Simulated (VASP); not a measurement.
Level of theory: RPBE GGA, VASP's PBE PAW potentials (set 64) (plane waves; VASP 6.6.1).

A VASP calculation is set up with these files.

INCAR:
```
SYSTEM = PtTe2
PREC = Accurate
ENCUT = 520
EDIFF = 1E-7
NELM = 100
ALGO = Normal
LREAL = .FALSE.
LASPH = .TRUE.
ISMEAR = 0
SIGMA = 0.05
GGA = RP
LMAXMIX = 6
LWAVE = .FALSE.
LCHARG = .FALSE.
LORBIT = 11
ICHARG = 11
```

### KPOINTS
```
k-points along high-symmetry lines
10
Line-mode
Reciprocal
  0.000000   0.000000   0.000000 ! GAMMA
  0.500000   0.000000   0.000000 ! M

  0.500000   0.000000   0.000000 ! M
  0.333333   0.333333   0.000000 ! K

  0.333333   0.333333   0.000000 ! K
  0.000000   0.000000   0.000000 ! GAMMA

  0.000000   0.000000   0.000000 ! GAMMA
  0.000000   0.000000   0.500000 ! A

  0.000000   0.000000   0.500000 ! A
  0.500000   0.000000   0.500000 ! L

  0.500000   0.000000   0.500000 ! L
  0.333333   0.333333   0.500000 ! H

  0.333333   0.333333   0.500000 ! H
  0.000000   0.000000   0.500000 ! A

  0.500000   0.000000   0.500000 ! L
  0.500000   0.000000   0.000000 ! M

  0.333333   0.333333   0.500000 ! H
  0.333333   0.333333   0.000000 ! K
```

### POSCAR
```
PtTe2
1
    2.0506506542    -3.5518307249     0.0000000000
    2.0506506542     3.5518307249     0.0000000000
   -0.0000000000    -0.0000000000     5.6751231680
Te Pt
2 1
Direct
  0.3333330000   0.6666670000   0.2411895579
  0.6666670000   0.3333330000   0.7588104421
  0.0000000000   0.0000000000   0.0000000000
```

POTCAR, in this order: Te Pt (PBE.64 set). Program: vasp_std. Read from the step before: CHGCAR.

Output of the run:

### OUTCAR
```
 ion  position               nearest neighbor table
   1  0.333  0.667  0.241-   3 2.74   3 2.74   3 2.74   2 3.62   2 3.62   2 3.62
   2  0.667  0.333  0.759-   3 2.74   3 2.74   3 2.74   1 3.62   1 3.62   1 3.62
   3  0.000  0.000  0.000-   1 2.74   2 2.74   2 2.74   1 2.74   2 2.74   1 2.74
  LATTYP: Found a hexagonal cell.
 ALAT       =     4.1013009648
 C/A-ratio  =     1.3837373108
 Subroutine PRICEL returns:
 Original cell was already a primitive cell.
 Subroutine GETGRP returns: Found 12 space group operations
The static configuration has the point symmetry D_3d.
The dynamic configuration has the point symmetry D_3d.
 Subroutine INISYM returns: Found 12 space group operations
   k-points           NKPTS =     90   k-points in BZ     NKDIM =     90   number of bands    NBANDS=     15
   number of dos      NEDOS =    301   number of ions     NIONS =      3
   total plane-waves  NPLWV =  43008
   dimension x,y,z NGX =    32 NGY =   32 NGZ =   42
   dimension x,y,z NGXF=    64 NGYF=   64 NGZF=   84
   ions per type =               2   1
   PREC   = accura    normal or accurate (medium, high low for compatibility)
   ISTART =      0    job   : 0-new  1-cont  2-samecut
   ICHARG =     11    charge: 1-file 2-atom 10-const
   ISPIN  =      1    spin polarized calculation?
   LNONCOLLINEAR =      F non collinear calculations
   LSORBIT =      F    spin-orbit coupling
   INIWAV =      1    electr: 0-lowe 1-rand  2-diag
   ENCUT  =  520.0 eV  38.22 Ry    6.18 a.u.   7.63  7.63 10.55*2*pi/ulx,y,z
   NELM   =    100;   NELMIN=  2; NELMDL= -5     # of ELM steps
   EDIFF  = 0.1E-06   stopping-criterion for ELM
   LREAL  =      F    real-space projection
   NLSPLINE    = F    spline interpolate recip. space projectors
   LMAXMIX     =    6 max onsite mixed and CHGCAR
   VOSKOWN=      0    Vosko Wilk Nusair interpolation
   EDIFFG = 0.1E-05   stopping-criterion for IOM
   NSW    =      0    number of steps for IOM
   NBLOCK =      1;   KBLOCK =      1    inner block; outer block
   IBRION =     -1    ionic relax: 0-MD 1-quasi-New 2-CG
   NFREE  =      0    steps in history (QN), initial steepest desc. (CG)
   ISIF   =      2    stress and relaxation
   ISYM   =      2    0-nonsym 1-usesym 2-fastsym
...
```

File OSZICAR:
```
       N       E                     dE             d eps       ncg     rms          rms(c)
DAV:   1     0.111884912941E+03    0.11188E+03   -0.92406E+03  2708   0.123E+03
DAV:   2    -0.715342904207E+01   -0.11904E+03   -0.11605E+03  3473   0.214E+02
DAV:   3    -0.118007168241E+02   -0.46473E+01   -0.45555E+01  3358   0.445E+01
DAV:   4    -0.118748902501E+02   -0.74173E-01   -0.74155E-01  3847   0.583E+00
DAV:   5    -0.118755288122E+02   -0.63856E-03   -0.63856E-03  3540   0.453E-01
DAV:   6    -0.118755552886E+02   -0.26476E-04   -0.26475E-04  4109   0.651E-02
DAV:   7    -0.118755556464E+02   -0.35780E-06   -0.35831E-06  3537   0.530E-03
DAV:   8    -0.118755556640E+02   -0.17623E-07   -0.17331E-07  2762   0.872E-04
   1 F= -.11875556E+02 E0= -.11874747E+02  d E =-.161645E-02
```

**OUTCAR**
```
 val. band max:        7.1684485300   @ k =   0.3704   0.2593   0.0000

 cond. band min:       7.2380088845   @ k =   0.2593   0.2593   0.0000



 k-point     1 :       0.0000    0.0000    0.0000
  band No.  band energies     occupation
      1      -6.1067      2.00000
      2      -3.5241      2.00000
      3       1.1608      2.00000
      4       1.8539      2.00000
      5       1.8539      2.00000
      6       3.6612      2.00000
      7       3.6612      2.00000
      8       4.6910      2.00000
      9       6.7299      2.00000
     10       6.7299      2.00000
     11       8.1044      0.00000
     12       8.5210      0.00000
     13       8.5210      0.00000
     14      10.5078      0.00000
     15      11.0773      0.00000

 k-point     2 :       0.0556    0.0000    0.0000
  band No.  band energies     occupation
      1      -6.0758      2.00000
      2      -3.5336      2.00000
      3       1.1948      2.00000
      4       1.8684      2.00000
      5       1.8708      2.00000
      6       3.6359      2.00000
      7       3.6455      2.00000
      8       4.6565      2.00000
      9       6.5245      2.00000
     10       6.6670      2.00000
     11       8.0031      0.00000
     12       8.4515      0.00000
     13       8.5444      0.00000
     14      10.7623      0.00000
     15      11.2618      0.00000

 k-point     3 :       0.1111    0.0000    0.0000
  band No.  band energies     occupation
      1      -5.9843      2.00000
      2      -3.5614      2.00000
      3       1.2948      2.00000
      4       1.9127      2.00000
      5       1.9201      2.00000
      6       3.5504      2.00000
      7       3.6033      2.00000
      8       4.5447      2.00000
      9       6.0683      2.00000
     10       6.4883      2.00000
     11       7.6427      0.00000
     12       8.4338      0.00000
     13       8.6131      0.00000
     14      11.2409      0.00000
     15      11.6262      0.00000

...
```

The density is held fixed in this step, so its total energy and stress have no physical meaning. Unless said otherwise, spin-orbit coupling is left out, though it shifts the bands of the heavy elements here.

The compound is PtTe2 in the 1T layered structure. It was relaxed first, which changed the volume by +13 %.
